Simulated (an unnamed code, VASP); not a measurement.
# WSeS: VASP beside the unnamed code, part 2 of 2

Wanted: the spread between two codes on one cell, functional and k mesh. The cell is taken from a series of runs on this material, whose earlier steps may have relaxed, scaled, displaced or heated it; both programs get it as it stands.

VASP 6.6.1 and the unnamed code.

So far: Set-up; VASP: zone-centre phonons, PBEsol, pair 1.

## Step 3: unnamed code: zone-centre phonons, PBEsol, pair 1

Level of this step: the unnamed code beside VASP: Kohn-Sham DFT, plane waves, PBEsol (unnamed code).

The unnamed code runs on its PAW soft_1 files.

The same cell, functional and mesh now go to the unnamed code, which takes its cutoff from its data sets.

Contents of input.yaml:

```yaml
crystal:
  lattice:
    - [3.1749262563, 0.0, 0.0]
    - [-1.5874631281, 2.7495667931, 0.0]
    - [0.0, 0.0, 30.4]
  atoms:
    - { symbol: W, position: [0.3333333333, 0.6666666667, 0.3297503199] }
    - { symbol: S, position: [0.6666666667, 0.3333333333, 0.3805867242] }
    - { symbol: Se, position: [0.6666666667, 0.3333333333, 0.2732155874] }
  periodic: [true, true, false]
kpoints:
  mp_grid: { grid: [12, 12, 1] }
hamiltonian:
  xc: pbesol
  pseudopotentials: { kind: paw, paw: { folder: soft_1 }, xc_functional: pbe }
scf:
  occupations: { method: fixed }
output:
  eigenvalues: true
phonons:
  method: dfpt
```

Run with:

```console
$ dft run input.yaml --threads 4 --pin off --max-ram 16384MiB --backend cpu --events-out ev --progress --plain --runs-dir out
```

Numbers of over 12 decimals in the logs are rounded to 6 here.

The program printed:

```text
Engine: dft, aarch64-unknown-linux-gnu
Pseudopotentials: kind: paw
Pseudopotential: W, paw, valence charge 14, recommended cutoff 420 eV (normal), soft_1/W.paw
Pseudopotential: S, paw, valence charge 6, recommended cutoff 420 eV (normal), soft_1/S.paw
Pseudopotential: Se, paw, valence charge 16, recommended cutoff 420 eV (normal), soft_1/Se.paw
Functional definition: PBEsol
  exchange = pbesol_x
  correlation = pbesol_c
Crystal: 3 atoms, lattice volume = 265.382 Å³
Basis set: ecut = 420 eV, 5201 PW (Γ), exchange–correlation on 48×48×432 points (8 copies of the dense FFT grid, shifted against one another)
Bands: 22, of which v1, the nominal top of the filled ones, is band 18 counted from 1 (17 counted from 0)
Symmetry: 6 space group operations
k-points: 43 of 144 (irreducible under 2 space group operations, time reversal used)
Non-local potential: W, projectors of the file, l = 0: 3, l = 1: 2, l = 2: 2, l = 3: 1
Non-local potential: S, projectors of the file, l = 0: 2, l = 1: 2, l = 2: 1
Non-local potential: Se, projectors of the file, l = 0: 2, l = 1: 2, l = 2: 3, l = 3: 1
PAW form: soft (Blöchl's): semilocal exchange-correlation on the pseudo side does not see the compensation charge
PAW frozen core: W, regenerated for the run's functional, and the local potential with it (the file was generated under x = pbe(κ = 0.804, μ = 0.219515), c = pbe(β = 0.066725))
PAW frozen core: S, regenerated for the run's functional, and the local potential with it (the file was generated under x = pbe(κ = 0.804, μ = 0.219515), c = pbe(β = 0.066725))
PAW frozen core: Se, regenerated for the run's functional, and the local potential with it (the file was generated under x = pbe(κ = 0.804, μ = 0.219515), c = pbe(β = 0.066725))
PAW one-centre angular grid: W, 590 points (default); XC on 64 Gauss nodes
PAW one-centre angular grid: S, 110 points (default); XC on 64 Gauss nodes
PAW one-centre angular grid: Se, 590 points (default); XC on 64 Gauss nodes
Initial density: superposition of atomic densities (neutral atoms: chi_scale 0, normalization atom)
Initial wavefunctions: pseudopotential atomic-orbital guess
Functional: x = pbesol(κ = 0.804, μ = 0.123457), c = pbesol(β = 0.046)
SCF iter   1: F=—  HF=-16569.307127 eV  |F-HF|=—  |Δ(HF+E_count)|=         —  Δρ=1.80e-2  dr2=1.61e0  ethr=3.10e-3  ⟨swp⟩=7.2  Hψ=5520  notcnv=0  defer=74
preconditioner: auto → Resta (q_TF=auto, 1.956 Å⁻¹)  ε∞=2.2  [insulator: Δε(μ)=1.903 eV  Ē_g=8.916 eV  n_scr=18 (ndim 8)  ℏωp=9.7 eV  f_vac=0.762  ε∞_Penn≈2.2  vacuum switching on, ρ_ref=5.8e-3 e/Å³]
SCF iter   2: F=—  HF=-16569.018433 eV  |F-HF|=—  |Δ(HF+E_count)|=   2.89e-1  Δρ=1.03e-2  dr2=1.34e0  ethr=3.10e-3  ⟨swp⟩=4.7  Hψ=2219  notcnv=0  defer=84
SCF iter   3: F=—  HF=-16568.989524 eV  |F-HF|=—  |Δ(HF+E_count)|=   2.89e-2  Δρ=7.27e-3  dr2=1.24e0  ethr=3.10e-3  ⟨swp⟩=4.4  Hψ=1613  notcnv=0  defer=76
SCF iter   4: F=—  HF=-16568.869308 eV  |F-HF|=—  |Δ(HF+E_count)|=   1.20e-1  Δρ=2.37e-3  dr2=9.69e-3  ethr=3.10e-3  ⟨swp⟩=3.2  Hψ=1517  notcnv=0  defer=76
SCF iter   5: F=—  HF=-16568.880585 eV  |F-HF|=—  |Δ(HF+E_count)|=   1.13e-2  Δρ=1.25e-3  dr2=1.80e-2  ethr=2.69e-5  ⟨swp⟩=4.7  Hψ=2564  notcnv=0  defer=86
SCF iter   6: F=—  HF=-16568.877473 eV  |F-HF|=—  |Δ(HF+E_count)|=   3.11e-3  Δρ=3.32e-4  dr2=5.27e-4  ethr=2.69e-5  ⟨swp⟩=3.9  Hψ=1811  notcnv=0  defer=86
SCF iter   7: F=—  HF=-16568.877606 eV  |F-HF|=—  |Δ(HF+E_count)|=   1.33e-4  Δρ=3.05e-4  dr2=7.75e-4  ethr=1.47e-6  ⟨swp⟩=3.5  Hψ=2294  notcnv=0  defer=86
SCF iter   8: F=—  HF=-16568.877497 eV  |F-HF|=—  |Δ(HF+E_count)|=   1.10e-4  Δρ=9.42e-5  dr2=4.55e-5  ethr=1.47e-6  ⟨swp⟩=3.1  Hψ=1733  notcnv=0  defer=86
SCF iter   9: F=—  HF=-16568.877494 eV  |F-HF|=—  |Δ(HF+E_count)|=   2.21e-6  Δρ=2.31e-5  dr2=3.07e-6  ethr=1.26e-7  ⟨swp⟩=3.8  Hψ=2150  notcnv=0  defer=81
SCF iter  10: F=—  HF=-16568.877485 eV  |F-HF|=—  |Δ(HF+E_count)|=   9.08e-6  Δρ=1.08e-5  dr2=4.26e-7  ethr=8.52e-9  ⟨swp⟩=3.0  Hψ=1903  notcnv=0  defer=76
SCF iter  11: F=—  HF=-16568.877485 eV  |F-HF|=—  |Δ(HF+E_count)|=   6.52e-8  Δρ=3.07e-6  dr2=2.09e-8  ethr=1.18e-9  ⟨swp⟩=3.3  Hψ=1711  notcnv=0  defer=76
SCF iter  12: F=—  HF=-16568.877485 eV  |F-HF|=—  |Δ(HF+E_count)|=   2.33e-8  Δρ=1.32e-6  dr2=4.77e-8  ethr=5.81e-11  ⟨swp⟩=3.2  Hψ=2082  notcnv=0  defer=76
SCF iter  13: F=—  HF=-16568.877485 eV  |F-HF|=—  |Δ(HF+E_count)|=  4.95e-10  Δρ=7.58e-7  dr2=1.62e-9  ethr=5.81e-11  ⟨swp⟩=3.1  Hψ=1345  notcnv=0  defer=76
SCF iter  14: F=-16568.877485 eV  HF=-16568.877485 eV  |F-HF|=2.55e-10  |Δ(HF+E_count)|=  4.80e-10  Δρ=2.04e-7  dr2=8.32e-11  ethr=1.00e-12  ⟨swp⟩=18.8  Hψ=10897  notcnv=0
SCF 1 converged in 14 iterations: F = -16568.877485 eV  dr2 = 8.32e-11
  greatest PAW one-centre occupation: 1.000 electrons in one spin orbital (limit 2), on the Se atom at site 2 (counted from 0), in its partial waves of l = 2
DFPT response loops at Γ: preconditioner auto → none (the input reference at scf.mixing.eps_inf says where Resta's filter doesn't serve); β = 0.50; Broyden in place of MSR1
SCF converged after 14 iterations
Free energy (F): -16568.877485 eV
Harris-Foulkes:  -16568.877485 eV  (|F-HF|=2.55e-10)
Internal energy: -16568.877485 eV  (E = F + TS)
E sigma→0 (E₀):  -16568.877485 eV
Fermi energy:    -5.422399 eV
--- Per-component energies (eV) ---
  E_band       = -1143.226916
  E_kinetic    = 641.254677
  E_local      = -85345.972472  (includes V_loc(G=0)·N_el)
  E_nonlocal   = -340.659054
  E_hartree    = 42335.368317
  E_xc         = -439.776872
  E_vxc        = -405.724939  (∫ρ·V_xc dr)
  E_paw        = -11129.632262  (= ΣΔE_a)
  E_vpaw       = -362.861199  (= ΣTr[D̂ρ^β])
  E_aug_tail   = -0.000204  (compensation charges beyond the density's cutoff)
  E_ewald      = 37709.248125
  E_core_change = 1.292259  (= ΣΔE_core)
  E_smearing   = -0.000000  (= −TS)
  E_closure    = -0.000000  (closes the sum)
  Σ components = -16568.877485   (vs F -16568.877485, Δ=0.00e0)
--- Band table (eV; the first three rows and the last of 43) ---
  k-point 0: bands = [... 14 lower, -7.8524, -6.5522, -6.5522, -5.6899, -2.3078, -2.3078, -2.0354, -2.0354]
  k-point 1: bands = [... 14 lower, -7.9490, -6.7171, -6.6139, -5.7077, -2.5347, -2.4373, -2.2588, -2.0147]
  k-point 2: bands = [... 14 lower, -7.7900, -6.9966, -6.8436, -5.8943, -3.1975, -2.5205, -2.5076, -1.5921]
  k-point 42: bands = [... 14 lower, -9.0242, -8.7323, -7.3914, -5.9441, -3.1572, -2.1821, -2.0155, -0.3745]
--- Phonons (Γ-DFPT): 6 representative perturbations + reference, on 43 of 144 k-points (Σ response iterations 28) ---
  k mesh reduced under 2 symmetry operations, with k and −k counted as one. Each operation leaves every solved perturbation unchanged. A smaller set is not used because it would not reduce the number of displacements times k-points to solve
  ASR residual: 1.884e-4 → 0.000e0 eV/Å²; symmetrization residual: 7.933e-6 eV/Å²
  ASR residual per site (eV/Å²): 1.88e-4 6.65e-5 1.49e-4
  Γ frequencies (cm⁻¹): 0.00 0.00 0.00 203.52 203.52 281.69 334.21 334.21 422.84
  non-analytic LO–TO correction: not included (Born effective charges unavailable; polar crystals: no LO–TO splitting at Γ)
```

Wall time 69 s (4 threads of Arm Neoverse V1, shared host); peak memory 1.2 GiB.

## Step 4: Side by side

Known differences besides the potentials themselves: fixed occupations in the unnamed code, narrow Gaussian smearing in VASP; the unnamed code cuts the interaction across the vacuum, VASP repeats the sheet without a dipole correction; the data sets hold 36 valence electrons in the unnamed code (on its PAW soft_1 files) and 18 in VASP; the cutoff is 420 eV in the unnamed code and 600 eV in VASP; the unnamed code makes its cores anew for this functional, VASP keeps those of its PBE data sets. Total energies have different zeros and are not compared.

Compared:

| quantity | unnamed code | VASP | difference |
| --- | --- | --- | --- |
| optical mode 1 to 2 (cm⁻¹) | 203.5 | 204.4 | -0.42 % |
| optical mode 3 (cm⁻¹) | 281.7 | 283.9 | -0.77 % |
| optical mode 4 to 5 (cm⁻¹) | 334.2 | 336.0 | -0.55 % |
| optical mode 6 (cm⁻¹) | 422.8 | 425.8 | -0.70 % |

Modes are paired by rising frequency, not by their patterns, so a pair may set unlike modes beside each other; they are those without the splitting of longitudinal modes. Where the cell holds vacuum, a pressure given here is an average over it and none of the material.

## Step 5: VASP: zone-centre phonons, PBEsol, pair 2

Second derivatives magnify differences that forces hide, and they need a tight electronic threshold.

Contents of INCAR:

```
SYSTEM = WSeS
PREC = Accurate
ENCUT = 600
EDIFF = 1E-08
NELM = 120
ISMEAR = 0
SIGMA = 0.01
LREAL = .FALSE.
ALGO = Normal
GGA = PS
NBANDS = 15
LASPH = .TRUE.
LORBIT = 11
LWAVE = .FALSE.
LCHARG = .FALSE.
ISIF = 2
IBRION = 8
GGA_COMPAT = .FALSE.
EFERMI = MIDGAP
NELMDL = -8
KPAR = 2
```

Contents of POSCAR:

```
WSeS
1.0
    3.1428562941      0.0000000000      0.0000000000
   -1.5714281470      2.7773401950      0.0000000000
    0.0000000000      0.0000000000     30.4000000000
W S Se
1 1 1
Direct
    0.3342013127      0.6684026254      0.3297512435
    0.6661604984      0.3323209967      0.3805835589
    0.6663048556      0.3326097112      0.2732178291
```

Contents of KPOINTS:

```
Automatic mesh
0
Gamma
12 12 1
0 0 0
```

Potentials, in the order of the species: W, S and Se (PBE family, release 64).

Run with:

```console
$ mpirun -np 2 vasp_std
```

The program printed:

```text
[banner, memory and clock lines left out]
running    2 mpi-ranks, on    1 nodes
[...]
[... a notice as in an earlier step ...]

 LDA part: xc-table for (Slater+PW92), standard interpolation
 POSCAR, INCAR and KPOINTS ok, starting setup
[...]
entering main loop
       N       E                     dE             d eps       ncg     rms          rms(c)
DAV:   1     0.143989257112E+03    0.14399E+03   -0.61431E+03  1290   0.947E+02
DAV:   2    -0.732934042923E+01   -0.15132E+03   -0.14051E+03  2289   0.164E+02
DAV:   3    -0.250707610216E+02   -0.17741E+02   -0.17604E+02  1829   0.716E+01
DAV:   4    -0.254288265323E+02   -0.35807E+00   -0.35665E+00  1705   0.128E+01
[...]
DAV:  29    -0.242628257714E+02   -0.43075E-07    0.29710E-10  1457   0.879E-05    0.538E-05
DAV:  30    -0.242628257959E+02   -0.24446E-07    0.53699E-10  1275   0.363E-05    0.129E-05
DAV:  31    -0.242628258046E+02   -0.87175E-08    0.60941E-10  1275   0.222E-05
   1 F= -.24262826E+02 E0= -.24262826E+02  d E =0.000000E+00
[...]
RMM:   5    -0.686303330397E-01    0.25851E-04   -0.18388E-06  2282   0.633E-03    0.363E-03
RMM:   6    -0.686121410235E-01    0.18192E-04   -0.14167E-07  2266   0.304E-03    0.723E-04
RMM:   7    -0.686121436080E-01   -0.25845E-08   -0.12393E-08  2345   0.567E-04    0.315E-04
 first order change of Fermi-energy   0.35526E+00
 force on displaced ion       3 direction 2 :  -0.000  -9.248  -0.273
 Linear response progress:
  Degree of freedom:   9/  9
       N       E                     dE             d eps       ncg     rms          rms(c)
RMM:   1    -0.135783078795E+00   -0.13578E+00    0.71426E-02  3004   0.159E+00
RMM:   2    -0.134179282524E+00    0.16038E-02   -0.29097E-03  2092   0.367E-01    0.287E-01
RMM:   3    -0.134038505149E+00    0.14078E-03   -0.35330E-04  2201   0.110E-01    0.227E-01
RMM:   4    -0.134135128852E+00   -0.96624E-04   -0.33845E-04  2179   0.831E-02    0.476E-02
[...]
RMM:  16    -0.134109293298E+00   -0.49509E-07   -0.57939E-09  2562   0.628E-05    0.859E-06
RMM:  17    -0.134109307728E+00   -0.14430E-07    0.21453E-08  2482   0.277E-05    0.333E-06
RMM:  18    -0.134109309854E+00   -0.21256E-08   -0.17368E-09  2331   0.128E-05    0.183E-06
 first order change of Fermi-energy   0.70072E+00
 force on displaced ion       3 direction 3 :  -0.000  -0.275 -17.193
 Linear response finished
```

Hardware: 2 MPI ranks of Intel Xeon Platinum 8259CL at 2.50GHz (Skylake/Cascade Lake), shared host.

OUTCAR, selected parts (step 5):

```text
  Total        1.5787430      0.1782610     -0.0489549      0.0000000      0.0002078      0.0000000
  in kB        9.5322368      1.0763160     -0.2955831      0.0000000      0.0012546      0.0000000
  external PRESSURE =       3.4376566 kB  Pullay stress =       0.0000000 kB

 POSITION                                       TOTAL-FORCE (eV/Angst)
 -----------------------------------------------------------------------------------
      0.00000      1.85638     10.02444         0.000000      0.001854      0.015765
      1.57143      0.92297     11.56974        -0.000000     -0.000928     -0.021302
      1.57143      0.92377      8.30582        -0.000000     -0.000926      0.005537
 -----------------------------------------------------------------------------------
    total drift:                               -0.000000      0.000266      0.000031

[... 2 further parts left out ...]
```

## Step 6: unnamed code: zone-centre phonons, PBEsol, pair 2

The same cell, functional and mesh now go to the unnamed code, which takes its cutoff from its data sets.

The cell is taken from a series of runs on this material, whose earlier steps may have relaxed, scaled, displaced or heated it; both programs get it as it stands.

input.yaml, the sections that differ from step 3:

```yaml
crystal:
  lattice:
    - [3.1428562941, 0.0, 0.0]
    - [-1.571428147, 2.777340195, 0.0]
    - [0.0, 0.0, 30.4]
  atoms:
    - { symbol: W, position: [0.3342013127, 0.6684026254, 0.3297512435] }
    - { symbol: S, position: [0.6661604983, 0.3323209967, 0.3805835589] }
    - { symbol: Se, position: [0.6663048556, 0.3326097112, 0.2732178291] }
  periodic: [true, true, false]
# kpoints, hamiltonian, scf, output, phonons: as in step 3
```

Run with:

```console
$ dft run input.yaml --threads 4 --pin off --max-ram 16384MiB --backend cpu --events-out ev --progress --plain --runs-dir out
```

The program printed:

```text
zone centre: on kpoints.mp_grid the ground state, and the responses unless they are solved on pairs of k-points, stand on 43 of the mesh's 144 k-points, reduced under 2 symmetry operations, with k and −k counted as one. Each operation leaves every solved displacement unchanged or reverses it
[...]
Crystal: 3 atoms, lattice volume = 265.355 Å³
[...]
k-point 2: bands = [... 14 lower, -7.6778, -6.8945, -6.8726, -5.9270, -3.2682, -2.5072, -2.3987, -1.5435]
  k-point 42: bands = [... 14 lower, -9.0514, -8.6801, -7.3626, -6.0018, -3.1620, -2.1858, -1.8596, -0.3984]
  ° read free of the cell's end (the report's vacuum.weakly_bound_levels)
[...]
ASR residual: 1.182e-4 → 0.000e0 eV/Å²; symmetrization residual: 5.885e-6 eV/Å²
  ASR residual per site (eV/Å²): 1.18e-4 9.94e-5 8.76e-5
  Γ frequencies (cm⁻¹): 0.00 0.00 0.00 202.37 204.52 281.70 331.94 336.24 422.90
[...]
[key lines of the parts left out:]
SCF converged after 14 iterations
Free energy (F): -16568.870353 eV
Fermi energy:    -5.420058 eV
```

Wall time 90 s (4 threads of Arm Neoverse V1, shared host); peak memory 1.2 GiB.

## Step 7: Side by side

What differs besides the data sets and the points named for the pairs above, as far as they apply: the data sets hold 36 valence electrons in the unnamed code (on its PAW soft_1 files) and 18 in VASP. Total energies have different zeros and are not compared.

Compared:

| quantity | unnamed code | VASP | difference |
| --- | --- | --- | --- |
| optical mode 1 (cm⁻¹) | 202.4 | 203.2 | -0.42 % |
| optical mode 2 (cm⁻¹) | 204.5 | 205.4 | -0.42 % |
| optical mode 3 (cm⁻¹) | 281.7 | 283.9 | -0.78 % |
| optical mode 4 (cm⁻¹) | 331.9 | 333.8 | -0.55 % |
| optical mode 5 (cm⁻¹) | 336.2 | 338.1 | -0.56 % |
| optical mode 6 (cm⁻¹) | 422.9 | 425.9 | -0.71 % |

Modes are paired by rising frequency, not by their patterns, so a pair may set unlike modes beside each other; they are those without the splitting of longitudinal modes. Where the cell holds vacuum, a pressure given here is an average over it and none of the material.

## Step 8: Outcome

| Property | Result |
| --- | --- |
| r.m.s. difference of the optical zone-centre modes, each program's sorted by frequency (zone-centre phonons, PBEsol, pair 1) | 1.9 cm⁻¹ |
| difference in optical mode 3 (zone-centre phonons, PBEsol, pair 1) | -0.8 % |
| r.m.s. difference of the optical zone-centre modes, each program's sorted by frequency (zone-centre phonons, PBEsol, pair 2) | 1.9 cm⁻¹ |
| difference in optical mode 3 (zone-centre phonons, PBEsol, pair 2) | -0.8 % |

What this shows: The r.m.s. difference of the optical zone-centre modes, each program's sorted by frequency is 1.9 cm⁻¹ (zone-centre phonons, PBEsol, pair 1). The data sets hold unlike numbers of valence electrons (36 in the unnamed code and 18 in VASP), so part of the differences may come from the potentials. Among the rows given in per cent, the largest difference of the zone-centre phonons, PBEsol, pair 1 pair is in optical mode 3, -0.8 %. Among the rows given in per cent, the largest difference of the zone-centre phonons, PBEsol, pair 2 pair is in optical mode 3, -0.8 %. How closely two codes agree says nothing of how well the functional describes the real material.

[Lines on the potential files, build, host, timing and source positions are cut from VASP's logs without a mark.]

[Logs are printed without paths, hosts, clocks, repeated set-up lines and the standing remarks that a program may print on its own settings, such as how far it seeks lower states.]

[Hosts, paths, dates, database ids (printed as entryN), source tags and the programs' standing remarks are cut or masked in the printed files.]

[VASP runs that did not converge can be left out without a line of their own.]
